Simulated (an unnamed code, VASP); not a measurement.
## Cross-check of Ta9Te7Se11 (TaSe1.2Te0.8, 1T polymorph) between VASP and the unnamed code

One calculation is typed for both programs; each brings its own data sets. How far apart do they land? The cell is invented: As first built, before any earlier steps moved the atoms or strained the cell (in the runner's words): 3x3x1 conventional cells of the TaSe2 type (27 atoms: 11 Se, 7 Te, 9 Ta); Se/Te share their sites, the best of 600 random draws by like-pair counts in two shells; start lattice of TaSe2; atoms moved at random by 0.02 A. It may not be a known or stable phase. Of the first pair: The structure shown is the start of the unnamed-code relaxation below; VASP solves that cell, so the two are compared at the walk's first step.

Method: plane waves, with VASP 6.6.1 beside it; PBEsol, in the unnamed code.

## Step 1: Starting point

The cell holds 27 atoms: 11 Se, 7 Te and 9 Ta. Its edges and angles: a = 10.445 Å, b = 10.662 Å, c = 6.417 Å, α = 89.8°, β = 89.9°, γ = 119.5°. It derives from TaSe2 (TaSe2 type, space group 164), repeated 3×3×1. As first built, before any earlier steps moved the atoms or strained the cell (in the runner's words): 3x3x1 conventional cells of the TaSe2 type (27 atoms: 11 Se, 7 Te, 9 Ta); Se/Te share their sites, the best of 600 random draws by like-pair counts in two shells; start lattice of TaSe2; atoms moved at random by 0.02 A.

## Step 2: unnamed code: relaxation, PBEsol

The unnamed code runs on its default PAW (the set named soft_2) files.

The two programs are compared at the cell with which this relaxation starts, whose forces are those of its first step.

File input.yaml:

```yaml
crystal:
  lattice:
    - [10.44527, -0.01398, 0.00964]
    - [-5.23474, 9.28802, 0.01388]
    - [0.00604, 0.01353, 6.41727]
  atoms:
    - { symbol: Se, position: [0.1101, 0.553, 0.23062] }
    - { symbol: Se, position: [0.22697, 0.78519, 0.71944] }
    - { symbol: Se, position: [0.1175, 0.89133, 0.27052] }
    - { symbol: Se, position: [0.55257, 0.10881, 0.71834] }
    - { symbol: Se, position: [0.44311, 0.21142, 0.27799] }
    - { symbol: Se, position: [0.56227, 0.45099, 0.79055] }
    - { symbol: Se, position: [0.44585, 0.89687, 0.2828] }
    - { symbol: Se, position: [0.88321, 0.10157, 0.74916] }
    - { symbol: Se, position: [0.76824, 0.21535, 0.28283] }
    - { symbol: Se, position: [0.886, 0.4472, 0.77717] }
    - { symbol: Se, position: [0.78495, 0.90546, 0.25522] }
    - { symbol: Te, position: [0.22519, 0.1043, 0.688] }
    - { symbol: Te, position: [0.10681, 0.21989, 0.2983] }
    - { symbol: Te, position: [0.22486, 0.44866, 0.75948] }
    - { symbol: Te, position: [0.44118, 0.55114, 0.25037] }
    - { symbol: Te, position: [0.55682, 0.78546, 0.69682] }
    - { symbol: Te, position: [0.77644, 0.55084, 0.26026] }
    - { symbol: Te, position: [0.89628, 0.78044, 0.68934] }
    - { symbol: Ta, position: [0.01794, 0.99771, 0.00083] }
    - { symbol: Ta, position: [0.9661, 0.29901, 0.00303] }
    - { symbol: Ta, position: [0.02523, 0.69875, 0.99711] }
    - { symbol: Ta, position: [0.33799, 0.99882, 0.00031] }
    - { symbol: Ta, position: [0.3238, 0.29123, 0.00305] }
    - { symbol: Ta, position: [0.34393, 0.70945, 0.00229] }
    - { symbol: Ta, position: [0.64872, 0.00641, 0.00268] }
    - { symbol: Ta, position: [0.6459, 0.29309, 0.00225] }
    - { symbol: Ta, position: [0.69285, 0.70949, 0.99594] }
kpoints:
  mp_grid: { grid: [3, 3, 4] }
hamiltonian:
  xc: pbesol
scf:
  occupations: { method: methfessel_paxton, width: 0.15 }
output:
  forces: true
  stress: true
relax:
  f_tol: 0.02
  max_steps: 45
  cell: { stress_tol: 0.1 }
```

On the command line:

```sh
$ dft run input.yaml --threads 32 --pin off --max-ram 143360MiB --backend cuda --events-out ev --progress --plain --runs-dir out
```

Numbers of over 12 decimals in the logs are rounded to 6 here.

Log:

```text
The last accepted step is kept in <dir> (removed where the run ends without a failure and the disk answers)
Engine: dft, aarch64-unknown-linux-gnu
Pseudopotentials: kind: paw
Pseudopotential: Se, paw, valence charge 16, recommended cutoff 420 eV (normal), Se.paw
Pseudopotential: Te, paw, valence charge 16, recommended cutoff 420 eV (normal), Te.paw
Pseudopotential: Ta, paw, valence charge 13, recommended cutoff 420 eV (normal), Ta.paw
Functional definition: PBEsol
  exchange = pbesol_x
  correlation = pbesol_c
device memory: the entry about to start is reckoned to put 29.1 GiB on a device that reports 182.5 GiB free
GPU FFT provider: cuFFT
GPU libraries: cuBLAS 13.8.1, cuFFT 12.4.0, cuSOLVER 12.3.2
GPU matrix products: emulated (plane waves: as basis.precision tells), large ones in fixed point in workspaces of 1.00 GiB
Crystal: 27 atoms, lattice volume = 622.104 Å³
Basis set: ecut = 420 eV, 12181 PW (Γ), exchange–correlation on 144×144×90 points (8 copies of the dense FFT grid, shifted against one another)
Bands: 243, of which v1, the nominal top of the filled ones, is band 203 counted from 1 (202 counted from 0)
Symmetry: 1 space group operations
Space group: P1 (ITA 1), of the structure as read, at distance tolerance 8.5e-5 Å
k-points: 19 of 36 (time reversal used)
Non-local potential: Se, projectors of the file, l = 0: 2, l = 1: 2, l = 2: 3, l = 3: 1
Non-local potential: Te, projectors of the file, l = 0: 2, l = 1: 2, l = 2: 2, l = 3: 2
Non-local potential: Ta, projectors of the file, l = 0: 3, l = 1: 2, l = 2: 2, l = 3: 1
PAW form: soft (Blöchl's): semilocal exchange-correlation on the pseudo side does not see the compensation charge
PAW frozen core: Se, regenerated for the run's functional, and the local potential with it (the file was generated under x = pbe(κ = 0.804, μ = 0.219515), c = pbe(β = 0.066725))
PAW frozen core: Te, regenerated for the run's functional, and the local potential with it (the file was generated under x = pbe(κ = 0.804, μ = 0.219515), c = pbe(β = 0.066725))
PAW frozen core: Ta, regenerated for the run's functional, and the local potential with it (the file was generated under x = pbe(κ = 0.804, μ = 0.219515), c = pbe(β = 0.066725))
PAW one-centre angular grid: Se, 590 points (default); XC on 64 Gauss nodes
PAW one-centre angular grid: Te, 590 points (default); XC on 64 Gauss nodes
PAW one-centre angular grid: Ta, 590 points (default); XC on 64 Gauss nodes
Initial density: superposition of atomic densities (neutral atoms: chi_scale 0, normalization atom), corrected by the library's trained network
Initial wavefunctions: pseudopotential atomic-orbital guess
GPU buffer pool allocated for 233280 grid points (all kernels)
GPU transforms: local potential and band sums: pruned to the plane-wave sphere, on 72×72×45
Functional: x = pbesol(κ = 0.804, μ = 0.123457), c = pbesol(β = 0.046)
SCF iter   1: F=—  HF=-196252.670617 eV  |F-HF|=—  |Δ(HF+E_count)|=         —  Δρ=4.92e-3  dr2=2.40e-1  ethr=1.77e-3  ⟨swp⟩=5.9  Hψ=16734  notcnv=0
preconditioner: auto → LDOS  [metal: Δε(μ)=0.035 eV  Ē_g=7.979 eV  σ=0.150 eV  W_gap=0.19  n_scr=166 (ndim 8)  ℏωp=18.4 eV  f_vac=0.026  D(μ)=7.18/eV (n_scr^D=32)  β→1.0]
SCF iter   2: F=—  HF=-196252.665241 eV  |F-HF|=—  |Δ(HF+E_count)|=   5.38e-3  S|Δr|=    0.00e0  Δρ=2.73e-3  dr2=1.34e-1  ethr=5.93e-5  ⟨swp⟩=2.0  Hψ=9003  notcnv=0
SCF iter   3: F=—  HF=-196252.635753 eV  |F-HF|=—  |Δ(HF+E_count)|=   2.95e-2  S|Δr|=    0.00e0  Δρ=6.68e-4  dr2=7.65e-3  ethr=3.30e-5  ⟨swp⟩=2.0  Hψ=7753  notcnv=0
SCF iter   4: F=—  HF=-196252.635437 eV  |F-HF|=—  |Δ(HF+E_count)|=   3.16e-4  S|Δr|=    0.00e0  Δρ=1.75e-4  dr2=4.40e-4  ethr=1.89e-6  ⟨swp⟩=2.0  Hψ=6453  notcnv=0
SCF iter   5: F=—  HF=-196252.633729 eV  |F-HF|=—  |Δ(HF+E_count)|=   1.71e-3  S|Δr|=    0.00e0  Δρ=4.70e-5  dr2=1.62e-5  ethr=1.09e-7  ⟨swp⟩=2.0  Hψ=6682  notcnv=0
SCF iter   6: F=—  HF=-196252.636084 eV  |F-HF|=—  |Δ(HF+E_count)|=   2.35e-3  S|Δr|=    0.00e0  Δρ=1.27e-5  dr2=9.85e-7  ethr=4.01e-9  ⟨swp⟩=2.0  Hψ=7271  notcnv=0
SCF iter   7: F=—  HF=-196252.636084 eV  |F-HF|=—  |Δ(HF+E_count)|=   1.00e-7  S|Δr|=    0.00e0  Δρ=4.22e-6  dr2=1.10e-7  ethr=2.47e-11  ⟨swp⟩=5.0  Hψ=15029  notcnv=0
SCF iter   8: F=-196252.636084 eV  HF=-196252.636084 eV  |F-HF|=2.27e-9  |Δ(HF+E_count)|=   1.05e-8  S|Δr|=    0.00e0  Δρ=1.28e-6  dr2=8.16e-9  ethr=2.47e-11  ⟨swp⟩=4.0  Hψ=13352  notcnv=0
SCF 1 converged in 8 iterations: F = -196252.636084 eV  dr2 = 8.16e-9
  greatest PAW one-centre occupation: 1.000 electrons in one spin orbital (limit 2), on the Se atom at site 3 (counted from 0), in its partial waves of l = 2
relax step   1: F+E_penalty+E_count = -196252.63608404 eV  Δ(F+E_penalty+E_count) = +0.000e0 eV  max|allowed force component| = 2.802e-1 eV/Å  Δτ_max = 0.0000 Å  P = -0.788 GPa  Ω = 622.104 Å³  (8 SCF iters, dr2 threshold 1.00e-7 eV, accepted)
[...]
relax step   4: F+E_penalty+E_count = -196252.71610085 eV  Δ(F+E_penalty+E_count) = -1.582e-3 eV  max|allowed force component| = 3.784e-2 eV/Å  Δτ_max = 0.0090 Å  P = +0.076 GPa  Ω = 632.944 Å³  energy of the carried Pulay correction = -2.196e-3 eV  (6 SCF iters, dr2 threshold 1.91e-7 eV, accepted)
[...]
relax step   5: F+E_penalty+E_count = -196252.71435985 eV  Δ(F+E_penalty+E_count) = +1.741e-3 eV  max|allowed force component| = 4.030e-2 eV/Å  Δτ_max = 0.0191 Å  P = +0.114 GPa  Ω = 632.202 Å³  energy of the carried Pulay correction = -2.047e-3 eV  (7 SCF iters, dr2 threshold 8.95e-8 eV, rejected (line search))
[...]
relax step   6: F+E_penalty+E_count = -196252.71690435 eV  Δ(F+E_penalty+E_count) = -8.035e-4 eV  max|allowed force component| = 2.131e-2 eV/Å  Δτ_max = 0.0061 Å  P = -0.000 GPa  Ω = 633.739 Å³  energy of the carried Pulay correction = -2.356e-3 eV  (8 SCF iters, accepted)
[...]
relax step   7: F+E_penalty+E_count = -196252.71718976 eV  Δ(F+E_penalty+E_count) = -2.854e-4 eV  max|allowed force component| = 8.779e-3 eV/Å  Δτ_max = 0.0063 Å  P = -0.000 GPa  Ω = 633.834 Å³  energy of the carried Pulay correction = -2.375e-3 eV  (6 SCF iters, dr2 threshold 2.84e-8 eV, accepted)
[...]
relax step   8: F+E_penalty+E_count = -196252.71981869 eV  Δ(F+E_penalty+E_count) = -2.629e-3 eV  max|allowed force component| = 8.849e-3 eV/Å  Δτ_max = 0.0000 Å  P = +0.002 GPa  Ω = 633.834 Å³  stress off target by 6.38e-3 GPa  SCF on the basis re-selected at this cell (its energy is not comparable with the rows above)  (7 SCF iters)
basis re-selected at this cell: Δ(F+E_penalty+E_count) = -2.629e-3 eV, ΔP = +0.002 GPa vs the last step (what re-selecting the basis moved, of the pressure what is left beyond the Pulay correction that the steps carried, after the strain that the cell walked since its last selection, with what the two solves' SCF thresholds leave and, on support functions, any second-order correction that the steps lacked; it is no m [...]
SCF converged after 7 iterations
Stability not checked: this state was not tested for a lower state beside it, because cold or Methfessel-Paxton smearing, or corrected tetrahedra, fill the levels in a way that the test cannot read (fill_not_monotonic; see scf.lower_state_search)
Free energy (F): -196252.719819 eV
Harris-Foulkes:  -196252.719819 eV  (|F-HF|=0.00e0)
Internal energy: -196252.732055 eV  (E = F + TS)
E sigma→0 (E₀):  -196252.722878 eV
Entropy (-TS):   0.012237 eV (0.453 meV/atom)
Fermi energy:    11.770036 eV
--- Per-component energies (eV) ---
  E_band       = -6952.283312
  E_kinetic    = 5879.791460
  E_local      = -43054.532666  (includes V_loc(G=0)·N_el)
  E_nonlocal   = -8516.472241
  E_hartree    = 21851.298672
  E_xc         = -3962.202534
  E_vxc        = -3654.607624  (∫ρ·V_xc dr)
  E_paw        = -127095.591634  (= ΣΔE_a)
  E_vpaw       = -1309.053165  (= ΣTr[D̂ρ^β])
  E_aug_tail   = -0.006544  (compensation charges beyond the density's cutoff)
  E_ewald      = -41370.656048
  E_core_change = 15.639479  (= ΣΔE_core)
  E_smearing   = 0.012237  (= −TS)
  E_closure    = -0.000000  (closes the sum)
  Σ components = -196252.719819   (vs F -196252.719819, Δ=0.00e0)
--- Forces (eV/Å), atoms counted from 1 ---
  atom   1  Se    -0.00160477     0.00350883    -0.00323899
  atom   2  Se    -0.00000371    -0.00044750     0.00104564
  atom   3  Se    -0.00258280    -0.00011842     0.00090118
  atom   4  Se    -0.00153372    -0.00246006     0.00040711
  atom   5  Se    -0.00466737    -0.00033068    -0.00338446
  atom   6  Se    -0.00191819    -0.00011578     0.00355987
  atom   7  Se    -0.00429988     0.00235613     0.00011832
  atom   8  Se    -0.00196912    -0.00215555    -0.00002474
  atom   9  Se    -0.00138631    -0.00146773    -0.00165068
  atom  10  Se    -0.00137249    -0.00239599    -0.00118870
  atom  11  Se     0.00120563    -0.00289206    -0.00186144
  atom  12  Te    -0.00004272     0.00277395    -0.00154347
  atom  13  Te     0.00526410    -0.00073935     0.00160552
  atom  14  Te    -0.00148628    -0.00126209     0.00159203
  atom  15  Te     0.00053453     0.00064553    -0.00022212
  atom  16  Te    -0.00014280    -0.00008074     0.00016205
  atom  17  Te     0.00217322     0.00001310    -0.00162478
  atom  18  Te    -0.00058277     0.00275070     0.00313453
  atom  19  Ta     0.00331248    -0.00461401     0.00132112
  atom  20  Ta     0.00242977     0.00512986     0.00019324
  atom  21  Ta    -0.00120257    -0.00264374     0.00292079
  atom  22  Ta     0.00632103    -0.00290504     0.00026156
  atom  23  Ta     0.00337936     0.00483127     0.00033050
  atom  24  Ta     0.00009345    -0.00311510     0.00031757
  atom  25  Ta     0.00045102     0.00154637    -0.00152935
  atom  26  Ta     0.00232196     0.00884856     0.00044744
  atom  27  Ta    -0.00269381    -0.00466014    -0.00205026
  max |Σ_I F_I| component: 2.79e-6 eV/Å
--- Stress (GPa, compression-positive) ---
        0.004690      -0.002439      -0.000040
       -0.002439       0.000192       0.003925
       -0.000040       0.003925       0.000408
  P = ⅓ Tr σ = 0.0018 GPa (0.018 kbar)
--- Band table (eV; the first three rows and the last of 19) ---
--- Relaxed structure (7 steps of the walk, 5 accepted, 1 SCFs on fresh bases) ---
  F+E_penalty+E_count = -196252.71981869 eV   max|allowed force component| = 8.849e-3 eV/Å   (the final SCF, on the basis selected at the relaxed cell)
  cell:  # Å, volume = 633.8340 Å³
    - [10.413531, -0.013637, 0.021854]
    - [-5.218506, 9.283145, -0.000218358]
    - [0.013385, 0.00771692, 6.561523]
  atoms:
    [... one line an atom ...]
```

It took 10 s on 1 × NVIDIA GB200 with 32 threads of Arm Neoverse V2, shared host; peak memory 1.5 GiB.

The column dr2 measures how far the density is from self-consistency, as an energy; F and HF (Harris–Foulkes) agree once it is small.

(Continued in part 2 of 3.)

[Lines on the potential files, build, host, timing and source positions are cut from VASP's logs without a mark.]

[Logs are printed without paths, hosts, clocks, repeated set-up lines and the standing remarks that a program may print on its own settings, such as how far it seeks lower states.]

[Hosts, paths, dates, database ids (printed as entryN), source tags and the programs' standing remarks are cut or masked in the printed files.]

[VASP runs that did not converge can be left out without a line of their own.]
